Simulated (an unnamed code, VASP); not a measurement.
# One calculation of TaMoSeS3 (an interface model), two programs

```
S Ta Mo Se
1.0
     3.23560    0.00000    0.00000
    -1.61780    2.80211    0.00000
     0.00000    0.00000   24.52000
S Ta Mo Se
3 1 1 1
Direct
  0.66667 0.33333 0.31577
  0.66667 0.33333 0.44433
  0.00000 0.00000 0.55348
  0.33333 0.66667 0.38036
  0.33333 0.66667 0.61480
  0.00000 0.00000 0.68352
```

Alike in both runs: task single point; functional PBEsol; k mesh 12 × 12 × 1; occupations gaussian, width 0.04 eV; no spin polarisation.

|  | VASP | unnamed code |
| --- | --- | --- |
| version | VASP 6.6.1 | unnamed code |
| potentials or method | VASP PAW PBE potentials, release 64 (S, Ta_pv, Mo_sv, Se) | scalar-relativistic, plane waves, PAW |
| plane-wave cutoff (eV) | 520 | 420 |
| valence electrons in the cell | 49 | 61 |

|  | VASP | unnamed code | unnamed code less VASP |
| --- | --- | --- | --- |
| gap on the k mesh at the Fermi level (eV) | none | none | - |
| rms of the force components (eV/Å) | 0.032 | 0.025 | -0.0077 |

A gap of «none» marks a metal or a gap that the smearing closes. The two sets of potentials don't hold the same shells in valence. The unnamed code warned: «pseudo_functional_mismatch».

Caveats: the PAW data sets were made with another functional, which shifts forces and pressure a little (VASP). The runs have no spin-orbit coupling, so splittings on Ta are missing.

How long it took:

|  | VASP | unnamed code |
| --- | --- | --- |
| wall time | not given | 4.5 s |
| run on | 1 core | 2 threads |
| processor | Intel Xeon 6975P-C (Granite Rapids) | AMD EPYC 9R45 (Zen 5) |
| launch command | `mpirun -np 1 vasp_std > vasp.out` | `dft run input.yaml --threads 2 --pin off --max-ram 5120MiB --backend cpu --events-out ev --progress --plain --runs-dir out` |

Each time is that of a single run on a shared host, so it is rough. A run may also have computed things that aren't shown. The unnamed code was a development build.
